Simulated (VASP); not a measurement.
VASP 6.6.1 run: LaP

INCAR

```
IBRION = -1
ENCUT = 520
LREAL = .FALSE.
NSW = 0
SIGMA = 0.4
EDIFF = 1E-7
GGA = PE
ISMEAR = 1
PREC = Accurate
LWAVE = .FALSE.
ISIF = 2
LCHARG = .FALSE.
NELM = 86
NBANDS = 15
LASPH = .TRUE.
```

KPOINTS

```
KPOINTS created by Atomic Simulation Environment
0
Gamma
8 8 8
0 0 0
```

POSCAR

```
La P
 1.0000000000000000
     0.0000000000000000    3.1622830549000001    3.0374441022999998
     3.1622830549000001    0.0000000000000000    3.0374441022999998
     3.1622830549000001    3.1622830549000001    0.0000000000000000
 La  P
   1   1
Cartesian
  0.0000000000000000  0.0000000000000000  0.0000000000000000
  3.1622830549000001  3.1622830549000001  3.0374441022999989
```

The recommended PBE PAW datasets give the neutral cell 16 valence electrons.

Command

```
mpirun -np 1 vasp_std
```

Problem. How does this run end, and what does it give?

Solution. It converged. Results: gap between bands v and c on the k mesh -0.01 eV (bands overlap: a metal); least direct gap on the k mesh 0.25 eV; pressure -5.4 GPa. Band v is the last that the valence electrons fill when counted band by band, and c is the next.

OSZICAR

```
N       E                     dE             d eps       ncg     rms          rms(c)
DAV:   1     0.131062679705E+03    0.13106E+03   -0.57020E+03  1778   0.133E+03
DAV:   2    -0.111888839157E+00   -0.13117E+03   -0.11826E+03  2315   0.194E+02
DAV:   3    -0.130584622947E+02   -0.12947E+02   -0.12645E+02  2543   0.993E+01
DAV:   4    -0.136840023886E+02   -0.62554E+00   -0.62322E+00  3230   0.165E+01
DAV:   5    -0.136997443767E+02   -0.15742E-01   -0.15735E-01  2343   0.251E+00    0.393E+00
DAV:   6    -0.133089786517E+02    0.39077E+00   -0.18330E+00  3099   0.577E+00    0.270E+00
DAV:   7    -0.133147147301E+02   -0.57361E-02   -0.10112E-01  2958   0.209E+00    0.132E+00
DAV:   8    -0.133259318094E+02   -0.11217E-01   -0.32332E-02  2673   0.178E+00    0.291E-01
DAV:   9    -0.133265045834E+02   -0.57277E-03   -0.54568E-03  3295   0.914E-01    0.220E-01
DAV:  10    -0.133264569708E+02    0.47613E-04   -0.21494E-04  2896   0.119E-01    0.838E-02
DAV:  11    -0.133264419557E+02    0.15015E-04   -0.26083E-04  3184   0.104E-01    0.291E-02
DAV:  12    -0.133264396756E+02    0.22801E-05   -0.19718E-05  2944   0.234E-02    0.538E-03
DAV:  13    -0.133264400104E+02   -0.33489E-06   -0.24661E-06  3353   0.109E-02    0.179E-03
DAV:  14    -0.133264402031E+02   -0.19269E-06   -0.36680E-07  1997   0.329E-03    0.502E-04
DAV:  15    -0.133264402251E+02   -0.21975E-07   -0.22163E-08  1018   0.187E-03
   1 F= -.13326440E+02 E0= -.13332262E+02  d E =0.174656E-01
```

One setting is odd (smearing far too wide), but here it hardly changes the result.

On sound settings PBE gives a gap of -0.01 eV on its mesh and a pressure of -5.3 GPa for the intended cell. This run's energy (σ→0) differs from it by -1 meV an atom.

Run time: the VASP run behind this (2 atoms in its input) took 31 s of wall time on one MPI rank of Intel Xeon 6975P-C. The host was shared, so the time is rough.
